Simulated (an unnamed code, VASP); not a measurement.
# Cross-check of Si (generalised stacking fault on (111) of Si (shuffle set)) between VASP and the unnamed code, part 2 of 2

Wanted: the spread between two codes on one cell, functional and k mesh. The cell is taken from a series of runs on this material, whose earlier steps may have relaxed, scaled, displaced or heated it; both programs get it as it stands.

VASP 6.6.1 and the unnamed code.

So far. Step 3 (VASP: single point, PBE, pair 1): The run ends at a pressure of -0.48 GPa, with forces up to 0.94 eV/Å.

### Step 5. The unnamed code: single point, PBE, pair 2

Level of this step: the unnamed code beside VASP: Kohn-Sham DFT, plane waves, PBE (unnamed code).

A single point takes one fixed geometry, so differences don't come from the geometry; what else differs is listed under the comparison.

The cell is taken from a series of runs on this material, whose earlier steps may have relaxed, scaled, displaced or heated it; both programs get it as it stands.

Input file input.yaml:

```yaml
crystal:
  lattice:
    - [3.86716, 0.0, 0.0]
    - [1.93358, 3.34906, 0.0]
    - [-2.57811, 1.11635, 25.26023]
  atoms:
    - { symbol: Si, position: [0.24221, 0.90313, 0.29065] }
    - { symbol: Si, position: [0.9353, 0.55922, 0.32236] }
    - { symbol: Si, position: [0.01357, 0.5279, 0.4163] }
    - { symbol: Si, position: [0.70634, 0.18414, 0.4476] }
    - { symbol: Si, position: [0.78454, 0.15286, 0.54144] }
    - { symbol: Si, position: [0.47731, 0.80908, 0.57276] }
    - { symbol: Si, position: [0.5555, 0.77781, 0.6666] }
    - { symbol: Si, position: [0.24825, 0.43403, 0.6979] }
    - { symbol: Si, position: [0.32644, 0.40277, 0.79173] }
    - { symbol: Si, position: [0.01918, 0.05899, 0.82303] }
    - { symbol: Si, position: [0.09738, 0.02772, 0.91687] }
    - { symbol: Si, position: [0.79015, 0.68394, 0.94819] }
    - { symbol: Si, position: [0.86835, 0.65266, 0.04203] }
    - { symbol: Si, position: [0.56111, 0.3089, 0.07333] }
    - { symbol: Si, position: [0.63939, 0.27758, 0.16727] }
    - { symbol: Si, position: [0.33248, 0.93367, 0.19898] }
kpoints:
  mp_grid: { grid: [8, 8, 1] }
hamiltonian:
  xc: pbe
scf:
  occupations: { method: fermi_dirac, width: 0.025 }
output:
  forces: true
```

On the command line:

```console
dft run input.yaml --threads 4 --pin off --max-ram 8192MiB --backend cpu --events-out ev --progress --plain --runs-dir out
```

Numbers of over 12 decimals in the logs are rounded to 6 here.

The program printed:

```text
Warning: the atoms were moved onto the symmetric positions of the space group found under crystal.symmetry.tolerance 1.0e-5 (fractional; no operation is sought that the atoms, as they stand in a round, miss by more than twice it, and no atom is moved by as much as it), and the run uses the moved positions. Before a round's move an operation carried an atom to 2.90e-5 Å from where it should land, the largest such dist [...]
[...]
atom   5  Si     0.02961633    -0.00196021    -0.00015702
  atom   6  Si    -0.00722424     0.00048745     0.00235282
  atom   7  Si     0.00636627    -0.00098891    -0.00602986
  atom   8  Si    -0.00250165     0.00076908     0.00375906
[...]
atom  13  Si     0.02954234    -0.00010176    -0.00393905
  atom  14  Si    -0.15205935     0.01173690     0.01072491
  atom  15  Si     0.14091859     0.04219231    -0.03397397
  atom  16  Si    -0.65874454    -0.03348411     0.03220195
  max |Σ_I F_I| component: 0.00e0 eV/Å
[key lines of the parts left out:]
SCF converged after 6 iterations
Free energy (F): -10172.730902 eV
Fermi energy:    6.330365 eV
```

It took 5.5 s on 4 threads of Intel Xeon Platinum 8488C (Sapphire Rapids), shared host; peak memory 1 GiB.

### Step 6. VASP: single point, PBE, pair 2

The same cell, functional, mesh and smearing now go to VASP, with its own data sets.

Input file INCAR:

```
SYSTEM = Si
PREC = Accurate
ENCUT = 400
EDIFF = 1E-06
NELM = 120
ISMEAR = -1
SIGMA = 0.025
LREAL = .FALSE.
ALGO = Normal
GGA = PE
NBANDS = 48
LORBIT = 11
LWAVE = .FALSE.
LCHARG = .FALSE.
ISIF = 2
LASPH = .TRUE.
GGA_COMPAT = .FALSE.
EFERMI = MIDGAP
KPAR = 4
```

Input file POSCAR:

```
Si
1.0
    3.8671600000      0.0000000000      0.0000000000
    1.9335800000      3.3490600000      0.0000000000
   -2.5781100000      1.1163500000     25.2602300000
Si
16
Direct
    0.2422100000      0.9031300000      0.2906500000
    0.9353000000      0.5592200000      0.3223600000
    0.0135750000      0.5279000000      0.4163000000
    0.7063400000      0.1841400000      0.4476000000
    0.7845400000      0.1528600000      0.5414400000
    0.4773100000      0.8090800000      0.5727600000
    0.5555050000      0.7778100000      0.6666000000
    0.2482500000      0.4340300000      0.6979000000
    0.3264400000      0.4027700000      0.7917300000
    0.0191850000      0.0589900000      0.8230300000
    0.0973800000      0.0277200000      0.9168700000
    0.7901500000      0.6839400000      0.9481900000
    0.8683500000      0.6526600000      0.0420300000
    0.5611150000      0.3089000000      0.0733300000
    0.6393900000      0.2775800000      0.1672700000
    0.3324800000      0.9336700000      0.1989800000
```

Input file KPOINTS:

```
Automatic mesh
0
Gamma
8 8 1
0 0 0
```

PAW data sets: Si (PBE family, release 64).

On the command line:

```console
mpirun -np 4 vasp_std
```

The program printed:

```text
[... set-up lines as in an earlier step ...]
 entering main loop
       N       E                     dE             d eps       ncg     rms          rms(c)
DAV:   1     0.122877811327E+03    0.12288E+03   -0.20616E+04  3264   0.891E+02
DAV:   2    -0.766253513228E+02   -0.19950E+03   -0.18707E+03  4056   0.149E+02
DAV:   3    -0.876855359461E+02   -0.11060E+02   -0.10907E+02  4176   0.321E+01
DAV:   4    -0.879043538050E+02   -0.21882E+00   -0.21788E+00  4184   0.561E+00
[...]
DAV:  12    -0.865648051896E+02   -0.31503E-05   -0.73056E-06  4264   0.949E-03    0.123E-02
DAV:  13    -0.865648112233E+02   -0.60338E-05   -0.12298E-05  3800   0.126E-02    0.360E-03
DAV:  14    -0.865648115240E+02   -0.30065E-06   -0.26329E-07  2480   0.198E-03
   1 F= -.86564812E+02 E0= -.86564799E+02  d E =-.249357E-04
```

OUTCAR, selected parts (step 6):

```text
  Total       -0.7132343     -0.0870584     -0.6015200     -0.0565743     -0.2184466      2.4798867
  in kB       -3.4929342     -0.4263526     -2.9458342     -0.2770622     -1.0698020     12.1447913
  external PRESSURE =      -2.2883737 kB  Pullay stress =       0.0000000 kB

 POSITION                                       TOTAL-FORCE (eV/Angst)
 -----------------------------------------------------------------------------------
      1.93361      3.34910      7.34189         0.661069      0.033916     -0.030483
      3.86717      2.23273      8.14289        -0.140580     -0.042346      0.032967
     -0.00003      2.23271     10.51583         0.152355     -0.011703     -0.010510
      1.93362      1.11637     11.30648        -0.029420      0.000092      0.003832
      1.93362      1.11637     13.67690         0.029662     -0.001943     -0.000106
      1.93362      3.34906     14.46805        -0.007197      0.000473      0.002268
      1.93362      3.34909     16.83847         0.006369     -0.000976     -0.005942
     -0.00001      2.23269     17.62911        -0.002491      0.000751      0.003706
      0.00002      2.23275     19.99928         0.002491     -0.000751     -0.003706
     -1.93361      1.11635     20.78993        -0.006369      0.000976      0.005942
     -1.93361      1.11638     23.16035         0.007197     -0.000473     -0.002268
      1.93355      3.34907     23.95150        -0.029662      0.001943      0.000106
      4.51166      2.23272      1.06169         0.029420     -0.000092     -0.003832
      2.57815      1.11639      1.85233        -0.152355      0.011703      0.010510
      2.57811      1.11636      4.22528         0.140580      0.042346     -0.032967
      2.57809      3.34905      5.02628        -0.661069     -0.033916      0.030483
 -----------------------------------------------------------------------------------
    total drift:                                0.000001      0.000002     -0.000020

  FREE ENERGIE OF THE ION-ELECTRON SYSTEM (eV)
  ---------------------------------------------------
  free  energy   TOTEN  =       -86.5648115240 eV

  energy  without entropy=      -86.5647865883  energy(sigma->0) =      -86.56479906

[... 1 part as in an earlier step ...]

[... 2 further parts left out ...]
[key lines of the parts left out:]
E-fermi :   5.9367
```

The run ends at a pressure of -0.23 GPa, with forces up to 0.66 eV/Å.

### Step 7. Side by side

Both answers:

```
              quantity  unnamed  VASP  difference
gap on the k mesh (eV)   0.324  0.326      -0.002
```

Forces on 7 of the 16 atoms, those with the largest forces and the largest differences (eV/Å; atoms numbered as in POSCAR):

```
atom        unnamed x, y, z           VASP x, y, z
 Si1   0.659, 0.033, -0.032   0.661, 0.034, -0.030
 Si2  -0.141, -0.042, 0.034  -0.141, -0.042, 0.033
 Si3  0.152, -0.012, -0.011  0.152, -0.012, -0.011
Si13   0.030, 0.000, -0.004   0.029, 0.000, -0.004
Si14   -0.152, 0.012, 0.011   -0.152, 0.012, 0.011
Si15   0.141, 0.042, -0.034   0.141, 0.042, -0.033
Si16  -0.659, -0.033, 0.032  -0.661, -0.034, 0.030
```

The forces differ by 0.6 meV/Å r.m.s., which is 0.4 % of the r.m.s. force of 0.142 eV/Å (both taken over all components). A gap on the mesh is an upper bound, since the band edges may lie between its points.

### Step 8. VASP: single point, PBE, pair 3

A single point takes one fixed geometry, so differences don't come from the geometry; what else differs is listed under the comparison.

INCAR is that of step 6.

Input file POSCAR:

```
Si
1.0
    3.8671600000      0.0000000000      0.0000000000
    1.9335800000      3.3490600000      0.0000000000
   -2.2558500000      1.1163500000     25.2602300000
Si
16
Direct
    0.2185900000      0.9028600000      0.2914600000
    0.9088600000      0.5590200000      0.3229300000
    0.9791800000      0.5277800000      0.4166900000
    0.6692900000      0.1840200000      0.4479400000
    0.7396000000      0.1527800000      0.5416900000
    0.4297000000      0.8090200000      0.5729400000
    0.5000200000      0.7777800000      0.6666900000
    0.1901200000      0.4340200000      0.6979400000
    0.2604400000      0.4027800000      0.7916900000
    0.9505400000      0.0590200000      0.8229400000
    0.0208600000      0.0277800000      0.9166900000
    0.7109600000      0.6840200000      0.9479400000
    0.7812700000      0.6527800000      0.0416900000
    0.4713800000      0.3090200000      0.0729400000
    0.5417000000      0.2777800000      0.1667000000
    0.2319700000      0.9339400000      0.1981700000
```

KPOINTS is that of step 6.

On the command line:

```console
mpirun -np 4 vasp_std
```

The program printed:

```text
[... set-up lines as in an earlier step ...]
 entering main loop
       N       E                     dE             d eps       ncg     rms          rms(c)
DAV:   1     0.124670099569E+03    0.12467E+03   -0.20666E+04  3264   0.892E+02
DAV:   2    -0.768223601043E+02   -0.20149E+03   -0.18905E+03  4088   0.150E+02
DAV:   3    -0.878454290413E+02   -0.11023E+02   -0.10873E+02  4224   0.322E+01
DAV:   4    -0.880684301418E+02   -0.22300E+00   -0.22206E+00  4120   0.568E+00
[...]
DAV:  12    -0.867275999013E+02   -0.19781E-05   -0.21171E-06  3264   0.531E-03    0.127E-02
DAV:  13    -0.867276035584E+02   -0.36572E-05   -0.46229E-06  3696   0.788E-03    0.307E-03
DAV:  14    -0.867276035134E+02    0.45007E-07   -0.25423E-07  2368   0.195E-03
   1 F= -.86727604E+02 E0= -.86727603E+02  d E =-.953170E-06
```

Parts of OUTCAR (step 8):

```text
  Total       -0.1977861     -0.0339280     -0.2359919     -0.0300326     -0.0521840      1.2701923
  in kB       -0.9686210     -0.1661564     -1.1557271     -0.1470793     -0.2555614      6.2205345
  external PRESSURE =      -0.7635015 kB  Pullay stress =       0.0000000 kB

 POSITION                                       TOTAL-FORCE (eV/Angst)
 -----------------------------------------------------------------------------------
      1.93358      3.34910      7.36235         0.332506      0.007821     -0.005466
      3.86714      2.23269      8.15729        -0.071375     -0.010229     -0.019029
      3.86716      2.23274     10.52569         0.077955     -0.003273      0.000595
      1.93358      1.11635     11.31507        -0.014494      0.000559     -0.001896
      1.93359      1.11639     13.68321         0.014511     -0.000877      0.001429
      1.93356      3.34906     14.47260        -0.003165      0.000505     -0.000841
      1.93360      3.34909     16.84074         0.003056     -0.000600      0.000947
     -0.00001      2.23270     17.63012        -0.001100      0.000516     -0.000922
      0.00004      2.23274     19.99827         0.001100     -0.000516      0.000922
      1.93358      1.11635     20.78765        -0.003056      0.000600     -0.000947
     -1.93353      1.11638     23.15580         0.003165     -0.000505      0.000841
      1.93359      3.34906     23.94518        -0.014511      0.000877     -0.001429
      4.18945      2.23274      1.05310         0.014494     -0.000559      0.001896
      2.25588      1.11635      1.84248        -0.077955      0.003273     -0.000595
      2.25590      1.11640      4.21088         0.071375      0.010229      0.019029
      2.25587      3.34905      5.00582        -0.332506     -0.007821      0.005466
 -----------------------------------------------------------------------------------
    total drift:                                0.000001      0.000002     -0.000031

  FREE ENERGIE OF THE ION-ELECTRON SYSTEM (eV)
  ---------------------------------------------------
  free  energy   TOTEN  =       -86.7276035134 eV

  energy  without entropy=      -86.7276025603  energy(sigma->0) =      -86.72760304

[... 1 part as in an earlier step ...]

[... 2 further parts left out ...]
[key lines of the parts left out:]
E-fermi :   5.9426
```

The run ends at a pressure of -0.08 GPa, with forces up to 0.33 eV/Å.

### Step 9. The unnamed code: single point, PBE, pair 3

The same cell, functional, mesh and smearing now go to the unnamed code, which takes its cutoff from its data sets.

The cell is taken from a series of runs on this material, whose earlier steps may have relaxed, scaled, displaced or heated it; both programs get it as it stands.

Input file input.yaml:

```yaml
crystal:
  lattice:
    - [3.86716, 0.0, 0.0]
    - [1.93358, 3.34906, 0.0]
    - [-2.25585, 1.11635, 25.26023]
  atoms:
    - { symbol: Si, position: [0.21859, 0.90286, 0.29146] }
    - { symbol: Si, position: [0.90886, 0.55902, 0.32293] }
    - { symbol: Si, position: [0.97918, 0.52778, 0.41669] }
    - { symbol: Si, position: [0.66929, 0.18402, 0.44794] }
    - { symbol: Si, position: [0.7396, 0.15278, 0.54169] }
    - { symbol: Si, position: [0.4297, 0.80902, 0.57294] }
    - { symbol: Si, position: [0.50002, 0.77778, 0.66669] }
    - { symbol: Si, position: [0.19012, 0.43402, 0.69794] }
    - { symbol: Si, position: [0.26044, 0.40278, 0.79169] }
    - { symbol: Si, position: [0.95054, 0.05902, 0.82294] }
    - { symbol: Si, position: [0.02086, 0.02778, 0.91669] }
    - { symbol: Si, position: [0.71096, 0.68402, 0.94794] }
    - { symbol: Si, position: [0.78127, 0.65278, 0.04169] }
    - { symbol: Si, position: [0.47138, 0.30902, 0.07294] }
    - { symbol: Si, position: [0.5417, 0.27778, 0.1667] }
    - { symbol: Si, position: [0.23197, 0.93394, 0.19817] }
kpoints:
  mp_grid: { grid: [8, 8, 1] }
hamiltonian:
  xc: pbe
scf:
  occupations: { method: fermi_dirac, width: 0.025 }
output:
  forces: true
```

On the command line:

```console
dft run input.yaml --threads 4 --pin off --max-ram 8192MiB --backend cpu --events-out ev --progress --plain --runs-dir out
```

The program printed:

```text
[...]
Crystal: 16 atoms, lattice volume = 327.154 Å³
Basis set: ecut = 420 eV, 6445 PW (Γ), exchange–correlation on 54×54×360 points (8 copies of the dense FFT grid, shifted against one another)
Bands: 48, of which v1, the nominal top of the filled ones, is band 32 counted from 1 (31 counted from 0)
Symmetry: 2 space group operations
[...]
k-points: 34 of 64
[...]
atom   5  Si     0.01446926    -0.00088141     0.00144071
  atom   6  Si    -0.00316476     0.00049488    -0.00082533
  atom   7  Si     0.00302631    -0.00058441     0.00093306
  atom   8  Si    -0.00109459     0.00051240    -0.00092997
[...]
atom  13  Si     0.01455633    -0.00054796     0.00190282
  atom  14  Si    -0.07775233     0.00328047    -0.00060747
  atom  15  Si     0.07157868     0.01019605     0.01874001
  atom  16  Si    -0.33106403    -0.00768510     0.00593377
  max |Σ_I F_I| component: 0.00e0 eV/Å
[key lines of the parts left out:]
SCF converged after 6 iterations
Free energy (F): -10172.892774 eV
Fermi energy:    6.336248 eV
```

The job ended after 5.5 s (4 threads of Intel Xeon Platinum 8488C (Sapphire Rapids), shared host; peak memory 1 GiB).

### Step 10. Side by side

Both answers:

```
              quantity  unnamed  VASP  difference
gap on the k mesh (eV)   0.510  0.512      -0.002
```

Forces on 7 of the 16 atoms, those with the largest forces and the largest differences (eV/Å; atoms numbered as in POSCAR):

```
atom         unnamed x, y, z            VASP x, y, z
 Si1    0.331, 0.008, -0.006    0.333, 0.008, -0.005
 Si2  -0.072, -0.010, -0.019  -0.071, -0.010, -0.019
 Si3    0.078, -0.003, 0.001    0.078, -0.003, 0.001
Si13    0.015, -0.001, 0.002    0.014, -0.001, 0.002
Si14   -0.078, 0.003, -0.001   -0.078, 0.003, -0.001
Si15     0.072, 0.010, 0.019     0.071, 0.010, 0.019
Si16   -0.331, -0.008, 0.006   -0.333, -0.008, 0.005
```

The forces differ by 0.3 meV/Å r.m.s., which is 0.4 % of the r.m.s. force of 0.072 eV/Å (both taken over all components). A gap on the mesh is an upper bound, since the band edges may lie between its points.

### Step 11. Summary of results

| Quantity | Value |
| --- | --- |
| r.m.s. force difference (single point, PBE, pair 1) | 0.50 % of the r.m.s. force |
| r.m.s. force difference (single point, PBE, pair 2) | 0.64 meV/Å |
| r.m.s. force difference (single point, PBE, pair 3) | 0.32 meV/Å |

What this shows: The r.m.s. force difference is 0.50 % of the r.m.s. force (single point, PBE, pair 1), within the 3 % picked in this series as the mark of a large difference. 5 further pairs of this series are not shown here. How closely two codes agree says nothing of how well the functional describes the real material.

[Lines on the potential files, build, host, timing and source positions are cut from VASP's logs without a mark.]

[Logs are printed without paths, hosts, clocks, repeated set-up lines and the standing remarks that a program may print on its own settings, such as how far it seeks lower states.]

[Hosts, paths, dates, database ids (printed as entryN), source tags and the programs' standing remarks are cut or masked in the printed files.]

[VASP runs that did not converge can be left out without a line of their own.]
